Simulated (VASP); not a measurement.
Level of theory: modified Becke-Johnson potential (mBJ), VASP's PBE PAW potentials (set 64) (plane waves; VASP).

VASP input:

File KPOINTS_OPT:
```
k-points along high-symmetry lines
11
Line-mode
Reciprocal
  0.000000   0.000000   0.000000 ! GAMMA
  0.500000   0.000000   0.500000 ! X

  0.500000   0.000000   0.500000 ! X
  0.625000   0.250000   0.625000 ! U

  0.375000   0.375000   0.750000 ! K
  0.000000   0.000000   0.000000 ! GAMMA

  0.000000   0.000000   0.000000 ! GAMMA
  0.500000   0.500000   0.500000 ! L

  0.500000   0.500000   0.500000 ! L
  0.500000   0.250000   0.750000 ! W

  0.500000   0.250000   0.750000 ! W
  0.500000   0.000000   0.500000 ! X
```

### KPOINTS
```
Automatic mesh
0
Gamma
8 8 8
0 0 0
```

**INCAR**
```
# general
SYSTEM  = YN
PREC    = Accurate
ENCUT   = 500
LREAL   = .False.
LASPH   = .True.

# electronic loop
EDIFF   = 1E-6
NELM    = 200
ALGO    = Normal
LMAXMIX = 4
LMIXTAU = .True.

# smearing
ISMEAR  = 0
SIGMA   = 0.05

# functional
METAGGA = MBJ

# ions
ISIF    = 0

# output
LWAVE   = .False.
LCHARG  = .False.
```

**POSCAR**
```
YN
3.4679010
  0.0000000000   0.7071067492   0.7071067492
  0.7071067492   0.0000000000   0.7071067492
  0.7071067492   0.7071067492   0.0000000000
Y N
1 1
direct
  0.0000000000   0.0000000000   0.0000000000
  0.5000000000   0.5000000000   0.5000000000
```

POTCAR, in this order: Y_sv N (PBE.64 set). Program: vasp_std. Read from the step before: WAVECAR.

Output of the run:

**OSZICAR**
```
       N       E                     dE             d eps       ncg     rms          rms(c)
DAV:   1     0.161552743129E+03    0.16155E+03   -0.12491E+00   816   0.111E+01    0.211E+00
DAV:   2     0.161399818052E+03   -0.15293E+00   -0.10096E+00   704   0.101E+01    0.457E+00
DAV:   3     0.161260790464E+03   -0.13903E+00   -0.11668E-01  1080   0.209E+00    0.597E+00
DAV:   4     0.160914529930E+03   -0.34626E+00   -0.16850E-02   764   0.116E+00    0.722E+00
DAV:   5     0.162555537715E+03    0.16410E+01   -0.91452E-01   828   0.593E+00    0.131E+00
DAV:   6     0.162605208762E+03    0.49671E-01   -0.87738E-02   768   0.288E+00    0.106E+00
DAV:   7     0.162583347678E+03   -0.21861E-01   -0.20043E-03   876   0.382E-01    0.913E-01
DAV:   8     0.162789700051E+03    0.20635E+00   -0.46587E-03   924   0.502E-01    0.155E+00
DAV:   9     0.162534049647E+03   -0.25565E+00   -0.83881E-03   808   0.863E-01    0.445E-01
DAV:  10     0.162660438742E+03    0.12639E+00   -0.11428E-02   764   0.978E-01    0.884E-01
DAV:  11     0.162655145789E+03   -0.52930E-02   -0.94677E-04   792   0.305E-01    0.812E-01
DAV:  12     0.162705404629E+03    0.50259E-01   -0.71588E-04   840   0.217E-01    0.966E-01
DAV:  13     0.162697371859E+03   -0.80328E-02   -0.11104E-04   748   0.960E-02    0.934E-01
DAV:  14     0.162663750535E+03   -0.33621E-01   -0.29706E-04   804   0.170E-01    0.684E-01
DAV:  15     0.162608570496E+03   -0.55180E-01   -0.17480E-03   992   0.369E-01    0.488E-01
DAV:  16     0.162599735776E+03   -0.88347E-02   -0.19074E-04   860   0.123E-01    0.505E-01
DAV:  17     0.162539763878E+03   -0.59972E-01   -0.33657E-04   836   0.116E-01    0.320E-01
DAV:  18     0.162488640663E+03   -0.51123E-01   -0.37687E-04   872   0.160E-01    0.181E-01
DAV:  19     0.162460974378E+03   -0.27666E-01   -0.15088E-04   864   0.117E-01    0.114E-01
DAV:  20     0.162433053740E+03   -0.27921E-01   -0.59178E-05   880   0.634E-02    0.806E-02
DAV:  21     0.162433043364E+03   -0.10375E-04   -0.57259E-05   776   0.699E-02    0.311E-02
DAV:  22     0.162429237497E+03   -0.38059E-02   -0.38706E-06   800   0.213E-02    0.152E-02
DAV:  23     0.162430187480E+03    0.94998E-03   -0.28226E-06   688   0.157E-02    0.151E-03
DAV:  24     0.162430947347E+03    0.75987E-03   -0.39442E-07   360   0.700E-03    0.399E-03
DAV:  25     0.162430775656E+03   -0.17169E-03   -0.99488E-08   360   0.320E-03    0.404E-03
DAV:  26     0.162430137817E+03   -0.63784E-03   -0.48634E-08   348   0.212E-03    0.190E-03
DAV:  27     0.162430028574E+03   -0.10924E-03   -0.29307E-08   348   0.171E-03    0.152E-03
DAV:  28     0.162429793379E+03   -0.23520E-03   -0.18764E-08   348   0.997E-04    0.865E-04
DAV:  29     0.162429578542E+03   -0.21484E-03   -0.11017E-08   348   0.101E-03    0.386E-04
DAV:  30     0.162429528307E+03   -0.50234E-04   -0.34475E-09   348   0.533E-04    0.266E-04
DAV:  31     0.162429469606E+03   -0.58702E-04   -0.16823E-09   348   0.335E-04    0.170E-04
DAV:  32     0.162429400740E+03   -0.68866E-04   -0.15555E-09   348   0.283E-04    0.677E-05
DAV:  33     0.162429398899E+03   -0.18403E-05   -0.46063E-10   348   0.167E-04    0.781E-05
DAV:  34     0.162429405634E+03    0.67348E-05   -0.12143E-10   348   0.750E-05    0.597E-05
DAV:  35     0.162429410628E+03    0.49938E-05   -0.41132E-11   348   0.410E-05    0.394E-05
DAV:  36     0.162429410749E+03    0.12075E-06   -0.19415E-11   348   0.322E-05
   1 F= 0.16242941E+03 E0= 0.16242941E+03  d E =-.543746E-12
       N       E                     dE             ncg
       N       E                     dE             ncg
       N       E                     dE             ncg
```

### OUTCAR
```
------------------------ aborting loop because EDIFF is reached ----------------------------------------
  volume of cell :       29.49
      direct lattice vectors                 reciprocal lattice vectors
     0.000000000  2.452176203  2.452176203    -0.203900519  0.203900519  0.203900519
     2.452176203  0.000000000  2.452176203     0.203900519 -0.203900519  0.203900519
     2.452176203  2.452176203  0.000000000     0.203900519  0.203900519 -0.203900519
 POSITION                                       TOTAL-FORCE (eV/Angst)
 -----------------------------------------------------------------------------------
      0.00000      0.00000      0.00000         0.000000      0.000000      0.000000
      2.45218      2.45218      2.45218        -0.000000     -0.000000     -0.000000
 -----------------------------------------------------------------------------------
    total drift:                                0.000000      0.000000      0.000000
  FREE ENERGIE OF THE ION-ELECTRON SYSTEM (eV)
  ---------------------------------------------------
  free  energy   TOTEN  =       162.4294107486 eV

  energy  without entropy=      162.4294107486  energy(sigma->0) =      162.42941075

     CMBJ =    1.0000

     CMBJA=   -0.0120

     CMBJB=    1.0230

     CMBJE=    0.5000

    CMBJ =    1.2911
```
(Selected blocks of OUTCAR.)

File OUTCAR:
```
 val. band max:        4.1999126092   @ k =   0.0000   0.0000   0.0000

 cond. band min:       5.3285402666   @ k =   0.5000   0.5000   0.0000


 Fermi energy:         4.4208841733

 k-point     1 :       0.0000    0.0000    0.0000
  band No.  band energies     occupation
      1     -36.8813      2.00000
      2     -16.4892      2.00000
      3     -16.4892      2.00000
      4     -16.4892      2.00000
      5      -9.1916      2.00000
      6       4.1999      2.00000
      7       4.1999      2.00000
      8       4.1999      2.00000
      9       7.9373      0.00000
     10       7.9373      0.00000
     11       7.9373      0.00000
     12       9.5818      0.00000

 k-point     2 :       0.1250    0.0000    0.0000
  band No.  band energies     occupation
      1     -36.8656      2.00000
      2     -16.6588      2.00000
      3     -16.4993      2.00000
      4     -16.4993      2.00000
      5      -8.9618      2.00000
      6       3.4469      2.00000
      7       3.7250      2.00000
      8       3.7250      2.00000
      9       8.1026      0.00000
     10       8.2849      0.00000
     11       8.2849      0.00000
     12      10.2242      0.00000

 k-point     3 :       0.2500    0.0000    0.0000
  band No.  band energies     occupation
      1     -36.8274      2.00000
      2     -17.0368      2.00000
      3     -16.5236      2.00000
      4     -16.5236      2.00000
      5      -8.4268      2.00000
      6       2.0945      2.00000
      7       2.8822      2.00000
      8       2.8822      2.00000
      9       8.6021      0.00000
     10       9.1871      0.00000
     11       9.1871      0.00000
     12      11.8664      0.00000

 k-point     4 :       0.3750    0.0000    0.0000
  band No.  band energies     occupation
      1     -36.7888      2.00000
      2     -17.3799      2.00000
      3     -16.5476      2.00000
      4     -16.5476      2.00000
      5      -7.9045      2.00000
      6       1.0193      2.00000
...
```

mBJ is a potential without an energy functional, so only the levels count.

The structure comes from a computed database's YN entry (Fm-3m); how it stands against other phases isn't given here. It was relaxed first. The cell's shape comes from a PBE relaxation.
